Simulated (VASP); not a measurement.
# PbS2 in VASP: a series of runs

PbS2 is run at these levels: PBE; tasks: single point.

Everything below comes from runs of VASP 6.6.1. Logs are shortened: lines on timing, memory, paths and dates and some standing lists are left out, and cuts for length are marked.

### 1 The cell of the first run

The cell holds a slab with vacuum, 3 atoms: a = 3.766 Å, b = 3.766 Å, c = 16.250 Å, α = 90.00°, β = 90.00°, γ = 120.00°.

### 2 Single point, PBE

File INCAR:

```
SYSTEM = PbS2
PREC = Accurate ; ENCUT = 520
EDIFF = 1E-6 ; ISMEAR = -1
SIGMA = 0.05 ; LREAL = .FALSE.
LASPH = .TRUE. ; NELM = 100
ALGO = Normal ; ISIF = 2
LWAVE = .FALSE. ; LCHARG = .FALSE.
GGA = PE ; NBANDS = 20
```

File KPOINTS:

```
Automatic mesh
0
G
  6 6 1
  0 0 0
```

File POSCAR:

```
PbS2
1.0
    3.7660499933      0.0000000000      0.0000000000
   -1.8830249967      3.2614949661      0.0000000000
    0.0000000000      0.0000000000     16.2500000000
Pb S
1 2
Direct
    0.0000000000      0.0000000000      0.5000000000
    0.3333333333      0.6666666667      0.6035983130
    0.3333333333      0.6666666667      0.3964016870
```

Potentials or basis: VASP PAW PBE potentials, release 64 (Pb_d, S).

On the command line:

```
cat potpaw_PBE.64/Pb_d/POTCAR potpaw_PBE.64/S/POTCAR > POTCAR
mpirun -np 1 vasp_std > vasp.out
```

OUTCAR:

```text
SYSTEM = PbS2
   PREC = Accurate
   ENCUT = 520
   EDIFF = 1E-6
   ISMEAR = -1
   LREAL = .FALSE.
   LASPH = .TRUE.
   NELM = 100
   ISIF = 2
   GGA = PE

 ion  position               nearest neighbor table
   1  0.000  0.000  0.500-   2 2.75   3 2.75   2 2.75   3 2.75   2 2.75   3 2.75
   2  0.333  0.667  0.604-   1 2.75   1 2.75   1 2.75
   3  0.333  0.667  0.396-   1 2.75   1 2.75   1 2.75

  LATTYP: Found a hexagonal cell.
 ALAT       =     3.7660499933
 C/A-ratio  =     4.3148657158

  Lattice vectors:

 A1 = (   3.7660499933,   0.0000000000,   0.0000000000)
 A2 = (  -1.8830249967,   3.2614949661,   0.0000000000)
 A3 = (   0.0000000000,   0.0000000000,  16.2500000000)

Analysis of symmetry for initial positions (statically):
=====================================================================
 Subroutine PRICEL returns:
 Original cell was already a primitive cell.

 Routine SETGRP: Setting up the symmetry group for a
 hexagonal supercell.

 Subroutine GETGRP returns: Found 12 space group operations
 (whereof 12 operations were pure point group operations)
 out of a pool of 24 trial point group operations.

The static configuration has the point symmetry D_3h.

Analysis of symmetry for dynamics (positions and initial velocities):
=====================================================================
 Subroutine PRICEL returns:
 Original cell was already a primitive cell.

 Routine SETGRP: Setting up the symmetry group for a
 hexagonal supercell.

 Subroutine GETGRP returns: Found 12 space group operations
 (whereof 12 operations were pure point group operations)
 out of a pool of 24 trial point group operations.

The dynamic configuration has the point symmetry D_3h.

 Subroutine INISYM returns: Found 12 space group operations
 (whereof 12 operations are pure point group operations),
 and found     1 'primitive' translations

----------------------------------------------------------------------------------------

                                     Primitive cell

  volume of cell :     199.5980

  direct lattice vectors                    reciprocal lattice vectors
     3.766049993  0.000000000  0.000000000     0.265530198  0.153303931  0.000000000
    -1.883024997  3.261494966  0.000000000     0.000000000  0.306607862  0.000000000
     0.000000000  0.000000000 16.250000000     0.000000000  0.000000000  0.061538462

  length of vectors
     3.766049993  3.766049993 16.250000000     0.306607862  0.306607862  0.061538462

[... 62 lines left out ...]
   ENCUT  =  520.0 eV  38.22 Ry    6.18 a.u.   7.00  7.00 30.21*2*pi/ulx,y,z
   NELM   =    100;   NELMIN=  2; NELMDL= -5     # of ELM steps
   EDIFF  = 0.1E-05   stopping-criterion for ELM
   LREAL  =      F    real-space projection
   EDIFFG = 0.1E-04   stopping-criterion for IOM
   NSW    =      0    number of steps for IOM
   IBRION =     -1    ionic relax: 0-MD 1-quasi-New 2-CG
   NFREE  =      0    steps in history (QN), initial steepest desc. (CG)
   ISIF   =      2    stress and relaxation
   ISYM   =      2    0-nonsym 1-usesym 2-fastsym
   POTIM  = 0.5000    time-step for ionic-motion
   TEBEG  =    0.0;   TEEND  =   0.0 temperature during run
   PSTRESS=    0.0 pullay stress
   NELECT =      26.0000    total number of electrons
   NUPDOWN=      -1.0000    fix difference up-down
   EMIN   =  10.00;   EMAX   =-10.00  energy-range for DOS
   EFERMI =   0.00;   METHOD = LEGACY
   ISMEAR =    -1;   SIGMA  =   0.05  broadening in eV -4-tet -1-fermi 0-gaus
   EFERMI_NEDOS =   21; number of points for ismear=-14 and -15
   IALGO  =     38    algorithm
   IMIX   =      4    mixing-type and parameters
     AMIX     =   0.40;   BMIX     =  1.00
     AMIX_MAG =   1.60;   BMIX_MAG =  1.00
  volume/ion in A,a.u.               =      66.53       448.98
  Fermi-wavevector in a.u.,A,eV,Ry     =   0.829877  1.568241  9.370283  0.688696
  Thomas-Fermi vector in A             =   1.942499
   LORBIT       =      0    0 simple, 1 ext, 2 COOP (PROOUT), +10 PAW based schemes
   GGA     = PE    functional components
   LHFCALC =     F    Hartree Fock is set to
   AEXX    =    0.0000 exact exchange contribution
   IVDW    =     0    specifies the selected vdW correction
   LEPSILON=     F    determine dielectric tensor
   LRPA    =     F    only Hartree local field effects (RPA)
 non-spin polarized calculation
  energy-cutoff  :      520.00
  volume of cell :      199.60
 maximum number of plane-waves:      5403
 NGX is ok and might be reduce to    28
   NGX = 13   NGY = 13   NGZ = 61

 number of electron      25.9999991 magnetization

 Free energy of the ion-electron system (eV)
  ---------------------------------------------------
  ext. energy  EPLUGINS =         0.00000000
  ---------------------------------------------------
  free energy    TOTEN  =       -11.00101875 eV

  energy without entropy =      -10.98898638  energy(sigma->0) =      -10.99500256

 E-fermi :  -2.4887     XC(G=0):  -4.1712

 val. band max:       -2.5637911131   @ k =   0.0000   0.0000   0.0000
 cond. band min:      -2.4302689125   @ k =   0.5000   0.0000   0.0000
 fundamental gap:      0.1335222006
 Fermi energy:        -2.4886951544

 k-point     1 :       0.0000    0.0000    0.0000
  band No.  band energies     occupation
      1     -19.0610      2.00000
      2     -19.0610      2.00000
      3     -18.9702      2.00000
      4     -18.9179      2.00000
      5     -18.9179      2.00000
      6     -15.7898      2.00000
[... 150 lines left out ...]
     19       6.4376      0.00000
     20       6.5599      0.00000

------------------------ aborting loop because EDIFF is reached ----------------------------------------

  FORCE on cell =-STRESS in cart. coord.  units (eV):
  Direction    XX          YY          ZZ          XY          YZ          ZX
  --------------------------------------------------------------------------------------
  -------------------------------------------------------------------------------------
  Total       -0.0056161     -0.0056161     -0.0428849      0.0000000     -0.0000000      0.0000000
  in kB       -0.0450802     -0.0450802     -0.3442378      0.0000000     -0.0000000      0.0000000
  external PRESSURE =      -0.1447994 kB  Pullay stress =       0.0000000 kB

 VOLUME and BASIS-vectors are now :
 -----------------------------------------------------------------------------
  energy-cutoff  :      520.00
  volume of cell :      199.60
      direct lattice vectors                 reciprocal lattice vectors
     3.766049993  0.000000000  0.000000000     0.265530198  0.153303931  0.000000000
    -1.883024997  3.261494966  0.000000000     0.000000000  0.306607862  0.000000000
     0.000000000  0.000000000 16.250000000     0.000000000  0.000000000  0.061538462

 POSITION                                       TOTAL-FORCE (eV/Angst)
 -----------------------------------------------------------------------------------
      0.00000      0.00000      8.12500        -0.000000      0.000000      0.000000
     -0.00000      2.17433      9.80847         0.000000      0.000000     -0.004095
     -0.00000      2.17433      6.44153         0.000000     -0.000000      0.004095
 -----------------------------------------------------------------------------------
    total drift:                                0.000000     -0.000000     -0.000000

  FREE ENERGIE OF THE ION-ELECTRON SYSTEM (eV)
  ---------------------------------------------------
  free  energy   TOTEN  =       -11.0010187457 eV

  energy  without entropy=      -10.9889863819  energy(sigma->0) =      -10.99500256
```

It took 43 s on 1 thread of Intel Xeon 8259CL, shared host; peak memory 0.29 GiB.

Results:

```yaml
Free_energy: -11.0010 eV
Largest_force: 0.004 eV/Å
Band_gap_on_the_k_mesh: 0.13 eV (least direct gap 0.31 eV)
```

Forces in eV/Å, atoms in the order of the input:
```
Pb   0.000  0.000  0.000
S    0.000  0.000 -0.004
S    0.000  0.000  0.004
```

Caveat: there is no dipole correction, which matters where the two faces differ; spin-orbit coupling is left out, which moves the levels of the heavy elements.

### 3 Single point, PBE

This run uses another cell than the first one.

File INCAR:

```
PREC = Accurate
ENCUT = 520
EDIFF = 1E-6
ISMEAR = -1
SIGMA = 0.05
LREAL = F
LASPH = T
NELM = 100
ALGO = Normal
ISIF = 2
LWAVE = F
LCHARG = T
GGA = PE
LELF = T
LVHAR = T
NBANDS = 20
```

File KPOINTS:

```
Automatic mesh
0
Gamma
  6 6 1
```

File POSCAR:

```
PbS2
1.0
    3.1977400000      0.0000000000      0.0000000000
   -1.5988700000      2.7693240000      0.0000000000
    0.0000000000      0.0000000000     16.2500000000
Pb S
1 2
Direct
    0.0000000000      0.0000000000      0.5000000000
    0.3333333300      0.6666666700      0.6000279700
    0.3333333300      0.6666666700      0.3999720300
```

Potentials or basis: VASP PAW PBE potentials, release 64 (Pb_d, S).

On the command line:

```
cat potpaw_PBE.64/Pb_d/POTCAR potpaw_PBE.64/S/POTCAR > POTCAR
mpirun -np 1 vasp_std > vasp.out
```

OUTCAR:

```text
PREC = Accurate
   ENCUT = 520
   EDIFF = 1E-6
   ISMEAR = -1
   LREAL = F
   LASPH = T
   NELM = 100
   ISIF = 2
   GGA = PE

 ion  position               nearest neighbor table
   1  0.000  0.000  0.500-   2 2.46   3 2.46   2 2.46   3 2.46   2 2.46   3 2.46
   2  0.333  0.667  0.600-   1 2.46   1 2.46   1 2.46
   3  0.333  0.667  0.400-   1 2.46   1 2.46   1 2.46

  LATTYP: Found a hexagonal cell.
 ALAT       =     3.1977400000
 C/A-ratio  =     5.0817139605

  Lattice vectors:

 A1 = (   3.1977400000,   0.0000000000,   0.0000000000)
 A2 = (  -1.5988700000,   2.7693240000,   0.0000000000)
 A3 = (   0.0000000000,   0.0000000000,  16.2500000000)

Analysis of symmetry for initial positions (statically):
=====================================================================
 Subroutine PRICEL returns:
 Original cell was already a primitive cell.

 Routine SETGRP: Setting up the symmetry group for a
 hexagonal supercell.

 Subroutine GETGRP returns: Found 12 space group operations
 (whereof 12 operations were pure point group operations)
 out of a pool of 24 trial point group operations.

The static configuration has the point symmetry D_3h.

Analysis of symmetry for dynamics (positions and initial velocities):
=====================================================================
 Subroutine PRICEL returns:
 Original cell was already a primitive cell.

 Routine SETGRP: Setting up the symmetry group for a
 hexagonal supercell.

 Subroutine GETGRP returns: Found 12 space group operations
 (whereof 12 operations were pure point group operations)
 out of a pool of 24 trial point group operations.

The dynamic configuration has the point symmetry D_3h.

 Subroutine INISYM returns: Found 12 space group operations
[... 93 lines left out ...]
   NUPDOWN=      -1.0000    fix difference up-down
   EMIN   =  10.00;   EMAX   =-10.00  energy-range for DOS
   EFERMI =   0.00;   METHOD = LEGACY
   ISMEAR =    -1;   SIGMA  =   0.05  broadening in eV -4-tet -1-fermi 0-gaus
   EFERMI_NEDOS =   21; number of points for ismear=-14 and -15
   IALGO  =     38    algorithm
   IMIX   =      4    mixing-type and parameters
     AMIX     =   0.40;   BMIX     =  1.00
     AMIX_MAG =   1.60;   BMIX_MAG =  1.00
  volume/ion in A,a.u.               =      47.97       323.70
  Fermi-wavevector in a.u.,A,eV,Ry     =   0.925499  1.748939 11.654043  0.856548
  Thomas-Fermi vector in A             =   2.051360
   LORBIT       =      0    0 simple, 1 ext, 2 COOP (PROOUT), +10 PAW based schemes
   GGA     = PE    functional components
   LHFCALC =     F    Hartree Fock is set to
   AEXX    =    0.0000 exact exchange contribution
   IVDW    =     0    specifies the selected vdW correction
   LEPSILON=     F    determine dielectric tensor
   LRPA    =     F    only Hartree local field effects (RPA)
 non-spin polarized calculation
  energy-cutoff  :      520.00
  volume of cell :      143.90
 maximum number of plane-waves:      3908
 NGX is ok and might be reduce to    24
   NGX = 11   NGY = 11   NGZ = 61

 number of electron      25.9999999 magnetization

 Free energy of the ion-electron system (eV)
  ---------------------------------------------------
  ext. energy  EPLUGINS =         0.00000000
  ---------------------------------------------------
  free energy    TOTEN  =        -8.38405373 eV

  energy without entropy =       -8.37468162  energy(sigma->0) =       -8.37936767

 E-fermi :  -0.1926     XC(G=0):  -4.7686

 val. band max:       -0.2668362496   @ k =   0.1667  -0.0000   0.0000
 cond. band min:      -0.0534535784   @ k =   0.0000   0.0000   0.0000
 fundamental gap:      0.2133826713
 Fermi energy:        -0.1926483143

 k-point     1 :       0.0000    0.0000    0.0000
  band No.  band energies     occupation
      1     -18.0052      2.00000
      2     -18.0052      2.00000
      3     -17.9909      2.00000
      4     -17.5672      2.00000
      5     -17.5672      2.00000
      6     -17.0753      2.00000
[... 150 lines left out ...]
     19       9.2884      0.00000
     20       9.5852      0.00000

------------------------ aborting loop because EDIFF is reached ----------------------------------------

  FORCE on cell =-STRESS in cart. coord.  units (eV):
  Direction    XX          YY          ZZ          XY          YZ          ZX
  --------------------------------------------------------------------------------------
  -------------------------------------------------------------------------------------
  Total       17.2934549     17.2934540     11.1215322      0.0000000      0.0000000     -0.0000000
  in kB      192.5404862    192.5404758    123.8240261      0.0000000      0.0000000     -0.0000000
  external PRESSURE =     169.6349960 kB  Pullay stress =       0.0000000 kB

 VOLUME and BASIS-vectors are now :
 -----------------------------------------------------------------------------
  energy-cutoff  :      520.00
  volume of cell :      143.90
      direct lattice vectors                 reciprocal lattice vectors
     3.197740000  0.000000000  0.000000000     0.312720859  0.180549477  0.000000000
    -1.598870000  2.769324000  0.000000000     0.000000000  0.361098954  0.000000000
     0.000000000  0.000000000 16.250000000     0.000000000  0.000000000  0.061538462

 POSITION                                       TOTAL-FORCE (eV/Angst)
 -----------------------------------------------------------------------------------
      0.00000      0.00000      8.12500        -0.000000      0.000000      0.000000
     -0.00000      1.84622      9.75045         0.000000      0.000000      3.430892
     -0.00000      1.84622      6.49955        -0.000000      0.000000     -3.430892
 -----------------------------------------------------------------------------------
    total drift:                                0.000016     -0.000010      0.000000

  FREE ENERGIE OF THE ION-ELECTRON SYSTEM (eV)
  ---------------------------------------------------
  free  energy   TOTEN  =        -8.3840537264 eV

  energy  without entropy=       -8.3746816162  energy(sigma->0) =       -8.37936767
```

stdout:

```text
POSCAR found type information on POSCAR PbS
 POSCAR found :  2 types and       3 ions
 scaLAPACK will be used
 LDA part: xc-table for (Slater+PW92), standard interpolation
 POSCAR, INCAR and KPOINTS ok, starting setup
 FFT: planning ... GRIDC
 FFT: planning ... GRID_SOFT
 FFT: planning ... GRID
 WAVECAR not read
 entering main loop
```

Wall time 35 s (1 thread of Intel Xeon 8259CL, shared host); peak memory 0.24 GiB.

Results:

| Quantity | Value |
| --- | --- |
| Free energy | -8.3841 eV |
| Largest force | 3.431 eV/Å |
| Band gap on the k mesh | zero (bands 13 and 14 overlap by 0.53 eV) |

Forces on the atoms (eV/Å):
```
Pb   0.000  0.000  0.000
S    0.000  0.000  3.431
S    0.000  0.000 -3.431
```

Caveat: the k points lie up to 0.38 Å⁻¹ apart, too coarse for converged energies and pressures of a metal; there is no dipole correction, which matters where the two faces differ; spin-orbit coupling is left out, which moves the levels of the heavy elements.

The gap in the log of VASP goes by the Fermi energy; the results here count the filled bands.